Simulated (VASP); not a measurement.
Level of theory: PBE GGA, VASP's PBE PAW potentials (set 64) (plane waves; VASP).

VASP input:

INCAR:
```
! general
SYSTEM  = I
PREC    = Accurate
ENCUT   = 300
LREAL   = F
LASPH   = T   ! aspherical one-centre terms

! electronic loop
EDIFF   = 1E-6   ! SCF stop (eV)
NELM    = 100
ALGO    = Normal
LMAXMIX = 4

! smearing
ISMEAR  = -1   ! Fermi-Dirac
SIGMA   = 0.02

! functional
GGA     = PE

! ions
ISIF    = 2   ! forces and stress, cell fixed

! output
LWAVE   = F
LCHARG  = F
```

### KPOINTS
```
Automatic mesh
0
Gamma
6 6 3
0 0 0
```

**POSCAR**
```
I
9.790
  0.2446373851  -0.3712972421   0.0000000000
  0.2446373851   0.3712972421   0.0000000000
  0.0000000000   0.0000000000   1.0000000000
I
4
Cart
  0.4113103034  -0.0022500613   0.8778080000
  0.3216132722  -0.0000033417   0.3848960000
  0.1711512503  -0.0001143596   0.6089040000
  0.0744747145   0.0023670199   0.1283920000
```

POTCAR, in this order: I (PBE.64 set). Program: vasp_std.

**Question.** What does the run give for the energy per atom (σ→0), largest force?

**Answer.** 
```json
{
  "energy per atom (σ→0)": "-1.465 eV/atom",
  "largest_force": "1.388 eV/Å"
}
```

### OSZICAR
```
...
DAV:   8    -0.585932548913E+01    0.74345E-02   -0.54988E-02  2152   0.136E+00    0.563E-01
DAV:   9    -0.585916335459E+01    0.16213E-03   -0.21894E-03  2214   0.287E-01    0.289E-01
DAV:  10    -0.585903396834E+01    0.12939E-03   -0.57920E-04  2186   0.129E-01    0.449E-02
DAV:  11    -0.585904756385E+01   -0.13596E-04   -0.64587E-05  2634   0.475E-02    0.375E-02
DAV:  12    -0.585905135257E+01   -0.37887E-05   -0.79917E-06  2222   0.166E-02    0.120E-02
DAV:  13    -0.585905345130E+01   -0.20987E-05   -0.27480E-06  1636   0.103E-02    0.594E-03
DAV:  14    -0.585905377836E+01   -0.32706E-06   -0.70378E-07  1194   0.529E-03
   1 F= -.58590538E+01 E0= -.58590538E+01  d E =-.388794E-11
```

The structure is a typed I crystal. The cell was not relaxed at this level, atoms are displaced from their ideal sites.
